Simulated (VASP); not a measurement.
Here is the system:

```xyz
2
Lattice="3.8415 0.0000 0.0000 0.0000 3.8415 0.0000 0.0000 0.0000 3.8415" Properties=species:S:1:pos:R:3 pbc="T T T"
Ce     0.0000     0.0000     0.0000
Hg     1.9208     1.9208     1.9208
```

Level of theory: PBE GGA, VASP's PBE PAW potentials (set 64) (plane waves; VASP). Run with 400 eV cut-off, KSPACING 0.16 per Å, first-order Methfessel-Paxton smearing of 0.10 eV, potentials Ce Hg.

The run has a spin-polarised start.

### Question
Estimate the cell moment, energy per atom (σ→0).

### Answer

The cell moment is 1.45 μB and the energy per atom (σ→0) is -3.346 eV/atom.

### Question
Give the moment on each site (PAW-sphere projection).

### Answer

```
site  moment (μB)
----  -----------
Ce1          1.09
Hg2          0.03
```

The absolute energy has meaning only against runs of the same code, potentials and settings.

The structure comes from a computed database's CeHg entry (Pm-3m); how it stands against other phases isn't given here. The cell was not relaxed at this level. The run is one of a series of settings (KGAMMA = .FALSE., KSPACING = 0.16, KPOINTS file removed against the base run), some of them coarse on purpose.
